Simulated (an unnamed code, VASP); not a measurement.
**HfC: VASP beside the unnamed code**

Wanted: the spread between two codes on one cell, functional and k mesh. The cell is generated by rule, not measured, and may not be a known phase. The cell is taken from a series of runs on this material, whose earlier steps may have relaxed, scaled, displaced or heated it; both programs get it as it stands.

Calculated with the unnamed code; plane waves, with VASP 6.6.1 beside it; PBEsol.

The structure was built from a prototype and need not be the compound's stable phase.

## Step 1: Starting point

Symmetry: F-43m, No. 216, cubic system. Conventional cell: a = 4.798 Å, b = 4.798 Å, c = 4.798 Å, α = 90.00°, β = 90.00°, γ = 90.00°. Hf has 4 C at 2.08 Å nearest. Nearest to C lie 4 Hf at 2.08 Å. Farther neighbours are not listed.

## Step 2: unnamed code: single point, PBEsol

The unnamed code runs on its default PAW (the set named soft_2) files.

With cell and atoms fixed, the geometry can't cause a difference; cores, projectors, grids and the points listed under the comparison can.

File input.yaml:

```yaml
crystal:
  lattice:
    - [0.0, 2.39877, 2.39877]
    - [2.39877, 0.0, 2.39877]
    - [2.39877, 2.39877, 0.0]
  atoms:
    - { symbol: Hf, position: [0.0, 0.0, 0.0] }
    - { symbol: C, position: [0.25, 0.25, 0.25] }
kpoints:
  mp_grid: { grid: [6, 6, 6] }
hamiltonian:
  xc: pbesol
scf:
  occupations: { method: gaussian, width: 0.1 }
output:
  forces: true
  stress: true
  eigenvalues: true
```

Command:

```bash
$ dft run input.yaml --threads 4 --pin off --max-ram 7168MiB --backend cpu --events-out ev --progress --plain --runs-dir out
```

Numbers of over 12 decimals in the logs are rounded to 6 here.

The program printed:

```text
Engine: dft, aarch64-unknown-linux-gnu
Pseudopotentials: kind: paw
Pseudopotential: Hf, paw, valence charge 26, recommended cutoff 420 eV (normal), Hf.paw
Pseudopotential: C, paw, valence charge 4, recommended cutoff 420 eV (normal), C.paw
Functional definition: PBEsol
  exchange = pbesol_x
  correlation = pbesol_c
Crystal: 2 atoms, lattice volume = 27.606 Å³
Basis set: ecut = 420 eV, 537 PW (Γ), exchange–correlation on 48×48×48 points (8 copies of the dense FFT grid, shifted against one another)
Bands: 19, of which v1, the nominal top of the filled ones, is band 15 counted from 1 (14 counted from 0)
Symmetry: 24 space group operations
Space group: F-43m (ITA 216), of the structure as read, at distance tolerance 3.0e-5 Å
k-points: 16 of 216 (time reversal used)
Non-local potential: Hf, projectors of the file, l = 0: 3, l = 1: 2, l = 2: 2, l = 3: 3
Non-local potential: C, projectors of the file, l = 0: 2, l = 1: 2, l = 2: 1
PAW form: soft (Blöchl's): semilocal exchange-correlation on the pseudo side does not see the compensation charge
PAW frozen core: Hf, regenerated for the run's functional, and the local potential with it (the file was generated under x = pbe(κ = 0.804, μ = 0.219515), c = pbe(β = 0.066725))
PAW frozen core: C, regenerated for the run's functional, and the local potential with it (the file was generated under x = pbe(κ = 0.804, μ = 0.219515), c = pbe(β = 0.066725))
PAW one-centre angular grid: Hf, 590 points (default); XC on 64 Gauss nodes
PAW one-centre angular grid: C, 110 points (default); XC on 64 Gauss nodes
Initial density: superposition of atomic densities (neutral atoms: chi_scale 0, normalization atom), corrected by the library's trained network
Initial wavefunctions: pseudopotential atomic-orbital guess
Functional: x = pbesol(κ = 0.804, μ = 0.123457), c = pbesol(β = 0.046)
SCF iter   1: F=—  HF=-15845.012272 eV  |F-HF|=—  |Δ(HF+E_count)|=         —  Δρ=6.96e-3  dr2=2.12e-2  ethr=1.77e-3  ⟨swp⟩=4.6  Hψ=1213  notcnv=0
preconditioner: auto → none  [insulator: Δε(μ)=0.354 eV  Ē_g=17.721 eV  σ=0.100 eV  W_gap=0.99  n_scr=14 (ndim 8)  ℏωp=37.4 eV  f_vac=0.000  D(μ)=0.05/eV (n_scr^D=0)  ε∞_Penn≈5.5]
SCF iter   2: F=—  HF=-15845.009046 eV  |F-HF|=—  |Δ(HF+E_count)|=   3.23e-3  Δρ=2.00e-3  dr2=1.28e-3  ethr=7.07e-5  ⟨swp⟩=1.2  Hψ=436  notcnv=0
SCF iter   3: F=—  HF=-15845.009057 eV  |F-HF|=—  |Δ(HF+E_count)|=   1.11e-5  Δρ=4.26e-4  dr2=2.33e-5  ethr=4.28e-6  ⟨swp⟩=2.0  Hψ=352  notcnv=0
SCF iter   4: F=—  HF=-15845.009090 eV  |F-HF|=—  |Δ(HF+E_count)|=   3.30e-5  Δρ=1.10e-4  dr2=2.55e-6  ethr=7.75e-8  ⟨swp⟩=2.0  Hψ=543  notcnv=0
SCF iter   5: F=—  HF=-15845.009088 eV  |F-HF|=—  |Δ(HF+E_count)|=   2.30e-6  Δρ=3.28e-5  dr2=1.59e-7  ethr=8.50e-9  ⟨swp⟩=2.0  Hψ=544  notcnv=0
SCF iter   6: F=-15845.009088 eV  HF=-15845.009088 eV  |F-HF|=3.26e-9  |Δ(HF+E_count)|=   1.75e-7  Δρ=6.09e-6  dr2=6.75e-9  ethr=3.33e-10  ⟨swp⟩=4.3  Hψ=1132  notcnv=0
SCF 1 converged in 6 iterations: F = -15845.009088 eV  dr2 = 6.75e-9
  greatest PAW one-centre occupation: 0.998 electrons in one spin orbital (limit 2), on the Hf atom at site 0 (counted from 0), in its partial waves of l = 0
SCF converged after 6 iterations
Free energy (F): -15845.009088 eV
Harris-Foulkes:  -15845.009088 eV  (|F-HF|=3.26e-9)
Internal energy: -15845.008499 eV  (E = F + TS)
E sigma→0 (E₀):  -15845.008793 eV
Entropy (-TS):   -0.000589 eV (-0.295 meV/atom)
Fermi energy:    17.606148 eV
--- Per-component energies (eV) ---
  E_band       = 48.435744
  E_kinetic    = 521.396573
  E_local      = -5445.093725  (includes V_loc(G=0)·N_el)
  E_nonlocal   = -1208.858766
  E_hartree    = 2551.516115
  E_xc         = -348.462444
  E_vxc        = -329.246134  (∫ρ·V_xc dr)
  E_paw        = -6905.042405  (= ΣΔE_a)
  E_vpaw       = 1407.199111  (= ΣTr[D̂ρ^β])
  E_aug_tail   = 0.000006  (compensation charges beyond the density's cutoff)
  E_ewald      = -5011.736044
  E_core_change = 1.272192  (= ΣΔE_core)
  E_smearing   = -0.000589  (= −TS)
  E_closure    = -0.000000  (closes the sum)
  Σ components = -15845.009088   (vs F -15845.009088, Δ=0.00e0)
--- Forces (eV/Å), atoms counted from 1 ---
  atom   1  Hf     0.00000000    -0.00000000    -0.00000000
  atom   2  C     -0.00000000     0.00000000    -0.00000000
  max |Σ_I F_I| component: 2.04e-16 eV/Å
--- Stress (GPa, compression-positive) ---
       23.721094       0.000000      -0.000000
        0.000000      23.721094       0.000000
       -0.000000       0.000000      23.721094
  P = ⅓ Tr σ = 23.7211 GPa (237.211 kbar)
--- Band table (eV; the first three rows and the last of 16) ---
  k-point 0: bands = [... 11 lower, 7.3088, 14.6559, 14.6559, 14.6559, 21.3568, 21.3695, 21.3695, 27.4960]
  k-point 1: bands = [... 11 lower, 7.4661, 14.1664, 14.9120, 14.9120, 21.0133, 21.0133, 22.5078, 26.8785]
  k-point 2: bands = [... 11 lower, 8.0243, 13.9410, 15.2729, 15.2729, 21.2921, 21.2921, 22.8899, 25.8894]
  k-point 15: bands = [... 11 lower, 9.0652, 13.4619, 16.0707, 17.4029, 17.7594, 21.5058, 23.2457, 24.6422]
```

Run time: 0.64 s. Hardware: 4 threads of Arm Neoverse V2, shared host.

In the SCF lines HF is the Harris–Foulkes energy and dr2 the Hartree energy of the density residual, in eV; the loop may stop once dr2 is under the threshold and the program's other checks hold. Hψ counts applications of the Hamiltonian.

The run ends at a pressure of 23.72 GPa.

## Step 3: VASP: single point, PBEsol

The same cell, functional, mesh and smearing now go to VASP, with its own data sets.

Lines of VASP's logs that name or quote its potential files are left out.

File INCAR:

```
SYSTEM = HfC
PREC = Accurate
ENCUT = 600
EDIFF = 1E-06
NELM = 120
ISMEAR = 0
SIGMA = 0.1
LREAL = .FALSE.
ALGO = Normal
GGA = PS
NBANDS = 13
LASPH = .TRUE.
LORBIT = 11
LWAVE = .FALSE.
LCHARG = .FALSE.
ISIF = 2
GGA_COMPAT = .FALSE.
EFERMI = MIDGAP
```

File POSCAR:

```
HfC
1.0
    0.0000000000      2.3987700000      2.3987700000
    2.3987700000      0.0000000000      2.3987700000
    2.3987700000      2.3987700000      0.0000000000
Hf C
1 1
Direct
    0.0000000000      0.0000000000      0.0000000000
    0.2500000000      0.2500000000      0.2500000000
```

File KPOINTS:

```
Automatic mesh
0
Gamma
6 6 6
0 0 0
```

The projector-augmented-wave data sets are Hf_pv and C (PBE family, release 64).

Command:

```bash
$ mpirun -np 1 vasp_std
```

The program printed:

```text
[banner, memory and clock lines left out]
running    1 mpi-ranks, on    1 nodes
 distrk:  each k-point on    1 cores,    1 groups
 distr:  one band on    1 cores,    1 groups

 POSCAR found type information on POSCAR HfC
 POSCAR found :  2 types and       2 ions
|                                                                             |
|               ----> ADVICE to this user running VASP <----                  |
|                                                                             |
|     You enforced a specific xc type in the INCAR file but a different       |
|     [... a line on the potential file left out ...]
|     I HOPE YOU KNOW WHAT YOU ARE DOING!                                     |
|                                                                             |

 LDA part: xc-table for (Slater+PW92), standard interpolation
 POSCAR, INCAR and KPOINTS ok, starting setup
 FFT: planning ... GRIDC
 FFT: planning ... GRID_SOFT
 FFT: planning ... GRID
 WAVECAR not read
 entering main loop
       N       E                     dE             d eps       ncg     rms          rms(c)
DAV:   1     0.343128745974E+02    0.34313E+02   -0.82899E+03   416   0.115E+03
DAV:   2    -0.222959696182E+02   -0.56609E+02   -0.52360E+02   519   0.225E+02
DAV:   3    -0.246285977944E+02   -0.23326E+01   -0.23203E+01   551   0.352E+01
DAV:   4    -0.246450645411E+02   -0.16467E-01   -0.16465E-01   441   0.353E+00
DAV:   5    -0.246452231211E+02   -0.15858E-03   -0.15858E-03   541   0.311E-01    0.650E+01
DAV:   6    -0.204815614211E+02    0.41637E+01   -0.14159E+01   436   0.224E+01    0.405E+01
DAV:   7    -0.204889624106E+02   -0.74010E-02   -0.62844E-01   521   0.583E+00    0.228E+01
DAV:   8    -0.204784717475E+02    0.10491E-01   -0.26295E-02   481   0.134E+00    0.482E+00
DAV:   9    -0.204766287693E+02    0.18430E-02   -0.58462E-03   466   0.420E-01    0.926E-01
DAV:  10    -0.204765620745E+02    0.66695E-04   -0.83556E-04   504   0.190E-01    0.579E-02
DAV:  11    -0.204765422484E+02    0.19826E-04   -0.10275E-04   516   0.638E-02    0.239E-02
DAV:  12    -0.204765417238E+02    0.52455E-06   -0.47210E-06   461   0.162E-02
   1 F= -.20476542E+02 E0= -.20476248E+02  d E =-.587421E-03
```

Parts of OUTCAR (step 3):

```text
ion  position               nearest neighbor table
   1  0.000  0.000  0.000-   2 2.08   2 2.08   2 2.08   2 2.08
   2  0.250  0.250  0.250-   1 2.08   1 2.08   1 2.08   1 2.08

  LATTYP: Found a face centered cubic cell.
 ALAT       =     4.7975400000

 Subroutine GETGRP returns: Found 24 space group operations
 (whereof 24 operations were pure point group operations)

The static configuration has the point symmetry T_d .

 Found     16 irreducible k-points:

   k-points           NKPTS =     16   k-points in BZ     NKDIM =     16   number of bands    NBANDS=     13

   dimension x,y,z NGX =    28 NGY =   28 NGZ =   28
   dimension x,y,z NGXF=    56 NGYF=   56 NGZF=   56

   ENCUT  =  600.0 eV  44.10 Ry    6.64 a.u.   6.78  6.78  6.78*2*pi/ulx,y,z

   NELECT =      14.0000    total number of electrons

 k-points in reciprocal lattice and weights: Automatic mesh
   0.00000000  0.00000000  0.00000000       0.005
   0.16666667  0.00000000  0.00000000       0.037
   0.33333333  0.00000000  0.00000000       0.037
   0.50000000  0.00000000  0.00000000       0.019
   0.16666667  0.16666667  0.00000000       0.028
   0.33333333  0.16666667  0.00000000       0.111
   0.50000000  0.16666667  0.00000000       0.111
  -0.33333333  0.16666667  0.00000000       0.111
  -0.16666667  0.16666667  0.00000000       0.056
[...]
-0.33333333  0.33333333  0.16666667       0.111
  -0.33333333  0.50000000  0.16666667       0.056

 average (electrostatic) potential at core
       1 -35.7957       2 -48.2157

 E-fermi :   4.7346

 k-point     1 :       0.0000    0.0000    0.0000
  band No.  band energies     occupation
    ...
      3     -24.4549      2.00000
      4      -6.7097      2.00000
      5       1.7853      2.00000
      6       1.7853      2.00000
      7       1.7853      2.00000
      8       8.4024      0.00000
      9       8.5303      0.00000
     10       8.5303      0.00000
     11      14.6330      0.00000
     12      14.6330      0.00000
    ...

 k-point     2 :       0.1667    0.0000    0.0000
  band No.  band energies     occupation
    ...
      3     -24.4758      2.00000
      4      -6.1727      2.00000
      5       1.2929      2.00000
      6       2.0373      2.00000
      7       2.0373      2.00000
      8       8.1661      0.00000
      9       8.1661      0.00000
     10       9.5805      0.00000
     11      14.0154      0.00000
     12      15.4011      0.00000
    ...

 k-point     3 :       0.3333    0.0000    0.0000
  band No.  band energies     occupation
    ...
      3     -24.5173      2.00000
      4      -5.1460      2.00000
      5       1.0775      2.00000
      6       2.4004      2.00000
      7       2.4004      2.00000
      8       8.4411      0.00000
      9       8.4411      0.00000
     10       9.9984      0.00000
     11      13.0199      0.00000
     12      14.4068      0.00000
    ...

  Total        4.1432470      4.1432470      4.1432470     -0.0000000     -0.0000000      0.0000000
  in kB      240.4670538    240.4670538    240.4670538     -0.0000000     -0.0000000      0.0000000
  external PRESSURE =     240.4670538 kB  Pullay stress =       0.0000000 kB

  energy-cutoff  :      600.00
  volume of cell :       27.61
      direct lattice vectors                 reciprocal lattice vectors
     0.000000000  2.398770000  2.398770000    -0.208440159  0.208440159  0.208440159
     2.398770000  0.000000000  2.398770000     0.208440159 -0.208440159  0.208440159
     2.398770000  2.398770000  0.000000000     0.208440159  0.208440159 -0.208440159

 POSITION                                       TOTAL-FORCE (eV/Angst)
 -----------------------------------------------------------------------------------
      0.00000      0.00000      0.00000        -0.000000     -0.000000     -0.000000
      1.19938      1.19938      1.19938         0.000000      0.000000      0.000000
 -----------------------------------------------------------------------------------
    total drift:                               -0.000000     -0.000000     -0.000000

  FREE ENERGIE OF THE ION-ELECTRON SYSTEM (eV)
  ---------------------------------------------------
  free  energy   TOTEN  =       -20.4765417238 eV

  energy  without entropy=      -20.4759543030  energy(sigma->0) =      -20.47624801

 total charge
# of ion       s       p       d       tot
------------------------------------------
    1        0.398   6.655   1.935   8.987
    2        0.907   1.625   0.000   2.532
--------------------------------------------------
tot          1.304   8.280   1.935  11.519

[... 3 further parts left out ...]
```

The run ends at a pressure of 24.05 GPa.

## Step 4: Comparison

Known differences besides the potentials themselves: the data sets hold 30 valence electrons in the unnamed code (on its default PAW (the set named soft_2) files) and 14 in VASP; the cutoff is 420 eV in the unnamed code and 600 eV in VASP; the unnamed code makes its cores anew for this functional, VASP keeps those of its PBE data sets. Total energies have different zeros and are not compared.

Both answers:

| quantity | unnamed code | VASP | difference |
| --- | --- | --- | --- |
| pressure (GPa) | 23.72 | 24.05 | -0.33 |
| gap on the k mesh (eV) | 0.290 | 0.292 | -0.002 |

A gap on the mesh is an upper bound, since the band edges may lie between its points; neither run holds spin-orbit coupling, which can move the band edges of a compound of Hf.

## Step 5: Outcome

| Item | Value |
| --- | --- |
| difference in gap on the k mesh (single point, PBEsol) | -0.0015 eV |

The difference in gap on the k mesh is -0.0015 eV (single point, PBEsol), within the 0.08 eV picked in this series as the mark of a large difference. The data sets hold unlike numbers of valence electrons (30 in the unnamed code and 14 in VASP), so part of the differences may come from the potentials. Such differences can come from data sets, numerical settings and the points named under the comparisons, not from the functional's error against experiment.

[Lines on the potential files, build, host, timing and source positions are cut from VASP's logs without a mark.]

[Logs are printed without paths, hosts, clocks, repeated set-up lines and the standing remarks that a program may print on its own settings, such as how far it seeks lower states.]

[Hosts, paths, dates, database ids (printed as entryN), source tags and the programs' standing remarks are cut or masked in the printed files.]

[VASP runs that did not converge can be left out without a line of their own.]
